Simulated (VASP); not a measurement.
Data:

```cif
data_Al2N2
_chemical_formula_sum 'Al2 N2'
_space_group_name_H-M_alt 'P63mc'
_space_group_IT_number 186
_space_group_name_Hall 'P 6c -2c'
_cell_length_a 3.11330
_cell_length_b 3.11330
_cell_length_c 4.98373
_cell_angle_alpha 90.000
_cell_angle_beta 90.000
_cell_angle_gamma 120.000
loop_
_atom_site_label
_atom_site_type_symbol
_atom_site_symmetry_multiplicity
_atom_site_Wyckoff_symbol
_atom_site_fract_x
_atom_site_fract_y
_atom_site_fract_z
_atom_site_occupancy
Al1 Al 2 b 0.33333 0.66667 0.00002 1
N1 N 2 b 0.33333 0.66667 0.38198 1
```

Calculation: PBEsol GGA, VASP's PBE PAW potentials (set 64) (plane waves; VASP). Run with 600 eV cut-off, 8×8×4 Γ-centred mesh, Gaussian smearing of 0.050 eV, potentials Al N.

Each relaxation starts from this cell; other phases were not tried.

**Question.** The cell is relaxed at 15 GPa. What happens?

**Answer.** The volume per atom goes from 10.46 to 9.79 Å³ (-6.4 %), and the cell becomes a = b = 3.052 Å, c = 4.856 Å, α = β = 90.00°, γ = 120.00°, space group P6_3mc.

**Question.** The cell is relaxed at 20 GPa. What happens?

**Answer.** The volume per atom goes from 10.46 to 9.61 Å³ (-8.1 %), and the cell becomes a = b = 3.0346 Å, c = 4.8200 Å, α = β = 90.00°, γ = 120.00°, space group P6_3mc.

Failed runs are left out, and for metals the shear rows, which the mesh's noise covers.

The compound is AlN in the wurtzite structure.
